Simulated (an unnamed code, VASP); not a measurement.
# Al60SO89 (partly crystallised Al2O3 at 2000 K) in two plane-wave programs, part 2 of 2

One calculation is typed for both programs; each brings its own data sets. How far apart do they land? Of the first pair: The structure shown is the start of the unnamed-code relaxation below; VASP solves that cell, so the two are compared at the walk's first step.

VASP 6.6.1 and the unnamed code.

So far. Step 3 (VASP: single point, PBE, start cell, pair 1): The run ends at a pressure of 4.68 GPa, with forces up to 8.4 eV/Å.

**6. VASP: single point, PBE, relaxed atoms in a fixed cell, pair 2**

Level of this step: PBE, zero-moment start; plane waves and PAW (Al, O, S) (VASP).

The same cell, functional, mesh and smearing now go to VASP, with its own data sets.

The input, INCAR:

```
SYSTEM = Al60SO89
PREC = Accurate
ENCUT = 520
EDIFF = 1E-06
NELM = 200
ISMEAR = -1
SIGMA = 0.025
LREAL = Auto
ALGO = Normal
GGA = PE
NBANDS = 465
ISPIN = 2
MAGMOM = 0 0 -0 -0 0 0 0 -0 0 0 -0 0 -0 0 0 -0 0 0 -0 0 0 0 0 -0 -0 0 -0 -0 -0 0 -0 0 -0 0 -0 0 -0 0 -0 -0 0 0 -0 0 -0 0 -0 0 -0 0 0 0 0 0 0 -0 -0 -0 -0 -0 0 0 0 0 -0 -0 -0 -0 0 -0 -0 0 -0 -0 0 0 -0 -0 -0 -0 -0 -0 -0 0 0 0 0 0 0 0 0 0 -0 0 0 -0 -0 -0 -0 0 0 -0 -0 0 0 -0 -0 0 0 -0 -0 -0 0 0 0 -0 -0 -0 -0 -0 0 -0 -0 0 0 -0 0 0 -0 -0 -0 -0 -0 -0 0 -0 0 0 0 -0 -0 0 0 -0 0 0 0 0 0 0
LORBIT = 11
LWAVE = .FALSE.
LCHARG = .FALSE.
ISIF = 2
LASPH = .TRUE.
GGA_COMPAT = .FALSE.
```

The input, POSCAR:

```
Al60SO89
1.0
   11.3246800000      0.0000000000      0.0000000000
    0.0000000000     11.3246800000      0.0000000000
    0.0000000000      0.0000000000     11.3246800000
Al O S
60 89 1
Direct
    0.3007400000      0.9358800000      0.7021700000
    0.2871300000      0.0141700000      0.1591700000
[... 3 atom lines left out ...]
    0.2345300000      0.4403000000      0.1559100000
    0.5809200000      0.2907600000      0.6876200000
[... 1 atom line left out ...]
    0.3732900000      0.1941100000      0.5929500000
[... 5 atom lines left out ...]
    0.0783200000      0.2561300000      0.1816900000
[... 3 atom lines left out ...]
    0.2703200000      0.6288200000      0.6605700000
[... 1 atom line left out ...]
    0.4385300000      0.4878400000      0.5275300000
[... 3 atom lines left out ...]
    0.8129100000      0.1942600000      0.5629400000
    0.3211000000      0.3699900000      0.7997700000
[... 1 atom line left out ...]
    0.9703500000      0.4967200000      0.2741000000
    0.0471400000      0.2787100000      0.6881100000
[... 2 atom lines left out ...]
    0.3454000000      0.2323300000      0.3317700000
    0.0828000000      0.0086900000      0.5619700000
    0.0736200000      0.5581000000      0.7839900000
[... 3 atom lines left out ...]
    0.2368200000      0.1201600000      0.8530700000
    0.0604500000      0.2494100000      0.4311400000
[... 6 atom lines left out ...]
    0.0583200000      0.0078000000      0.3080800000
[... 2 atom lines left out ...]
    0.3245400000      0.9616400000      0.4427200000
[... 2 atom lines left out ...]
    0.0634200000      0.3117700000      0.9363800000
    0.5807500000      0.2847700000      0.4327900000
    0.9660100000      0.4968600000      0.5423900000
[... 3 atom lines left out ...]
    0.2129700000      0.4374700000      0.4150300000
[... 4 atom lines left out ...]
    0.4411700000      0.5945300000      0.6459000000
    0.3378300000      0.1247500000      0.4504600000
[... 5 atom lines left out ...]
    0.1906500000      0.2802700000      0.8237300000
[... 2 atom lines left out ...]
    0.1873600000      0.3009000000      0.3125300000
[... 1 atom line left out ...]
    0.2223300000      0.9440700000      0.5655700000
    0.9681800000      0.2587400000      0.3016900000
[... 1 atom line left out ...]
    0.5342900000      0.1973900000      0.5618500000
[... 7 atom lines left out ...]
    0.2696300000      0.5545300000      0.5131900000
[... 3 atom lines left out ...]
    0.2635300000      0.5250900000      0.7917800000
[... 4 atom lines left out ...]
    0.0737500000      0.0970100000      0.6912800000
    0.3220200000      0.1569000000      0.1980300000
[... 2 atom lines left out ...]
    0.3970000000      0.3660700000      0.4148700000
    0.2758200000      0.5193100000      0.2897400000
    0.9598200000      0.2771800000      0.8171100000
[... 13 atom lines left out ...]
    0.1165600000      0.6656200000      0.6718100000
[... 6 atom lines left out ...]
    0.4104400000      0.3408100000      0.6732200000
[... 3 atom lines left out ...]
    0.0314500000      0.4475600000      0.6753000000
[... 5 atom lines left out ...]
    0.3276500000      0.1050800000      0.7207800000
[... 1 atom line left out ...]
    0.0890700000      0.0944900000      0.4331000000
[... 3 atom lines left out ...]
    0.9571800000      0.2522800000      0.5534800000
[... 8 atom lines left out ...]
    0.8283600000      0.4423800000      0.5147000000
[... 1 atom line left out ...]
    0.0502300000      0.4605400000      0.4097700000
    0.2016000000      0.3034200000      0.5656500000
```

The input, KPOINTS:

```
Automatic mesh
0
Gamma
1 1 1
0 0 0
```

The projector-augmented-wave data sets are Al, O and S (PBE family, release 64).

Launch:

```sh
export OMP_NUM_THREADS=3
mpirun -np 1 vasp_gam
```

Output:

```text
[... set-up lines as in an earlier step ...]
 entering main loop
       N       E                     dE             d eps       ncg     rms          rms(c)
DAV:   1     0.605402941402E+04    0.60540E+04   -0.43101E+05  1892   0.155E+03
DAV:   2    -0.743464703333E+03   -0.67975E+04   -0.65559E+04  2278   0.369E+02
DAV:   3    -0.123032378484E+04   -0.48686E+03   -0.48350E+03  2208   0.102E+02
DAV:   4    -0.123843816279E+04   -0.81144E+01   -0.80824E+01  2200   0.146E+01
[...]
DAV:  16    -0.109741144125E+04    0.37432E-05   -0.38014E-05  2104   0.127E-02    0.192E-02
DAV:  17    -0.109741143988E+04    0.13701E-05   -0.40433E-05  2120   0.155E-02    0.958E-03
DAV:  18    -0.109741143936E+04    0.52367E-06   -0.87369E-06  2224   0.841E-03
   1 F= -.10974114E+04 E0= -.10974114E+04  d E =-.323715E-11  mag=    -0.0000
```

From OUTCAR (step 6):

```text
 magnetization (x)
# of ion       s       p       d       tot
------------------------------------------
    1       -0.000  -0.000   0.000  -0.000
    2       -0.000  -0.000   0.000  -0.000
    3       -0.000  -0.000   0.000  -0.000
    4        0.000   0.000   0.000   0.000
    5        0.000  -0.000   0.000   0.000
    6       -0.000  -0.000   0.000  -0.000
[...]
148       -0.000  -0.000   0.000  -0.000
  149        0.000   0.000   0.000   0.000
  150       -0.000  -0.000   0.000  -0.000
--------------------------------------------------
tot         -0.000   0.000   0.000  -0.000
```

The run ends at a pressure of 4.18 GPa, with forces up to 0.052 eV/Å.

**7. Side by side**

Compared:

| quantity | unnamed code | VASP | difference |
| --- | --- | --- | --- |
| gap on the k mesh (eV) | 3.543 | 3.524 | +0.019 |

The largest component of a force difference here is 38 meV/Å. A gap on the mesh is an upper bound, since the band edges may lie between its points.

**8. What came out**

```yaml
r_m_s_force_difference_single_point_pbe_start_cell_pair_1: 1.4 % of the r.m.s. force
difference_in_gap_on_the_k_mesh_single_point_pbe_relaxed_atoms_in_a_fixed_cell_pair_2: 0.019 eV
r_m_s_force_difference_single_point_pbe_relaxed_atoms_in_a_fixed_cell_pair_2: 9.4 meV/Å
```

The r.m.s. force difference is 9.4 meV/Å (single point, PBE, relaxed atoms in a fixed cell, pair 2), within the 12 meV/Å picked in this series as the mark of a large difference. Such differences can come from data sets, numerical settings and the points named under the comparisons, not from the functional's error against experiment.

[Lines on the potential files, build, host, timing and source positions are cut from VASP's logs without a mark.]

[Logs are printed without paths, hosts, clocks, repeated set-up lines and the standing remarks that a program may print on its own settings, such as how far it seeks lower states.]

[Hosts, paths, dates, database ids (printed as entryN), source tags and the programs' standing remarks are cut or masked in the printed files.]

[VASP runs that did not converge can be left out without a line of their own.]
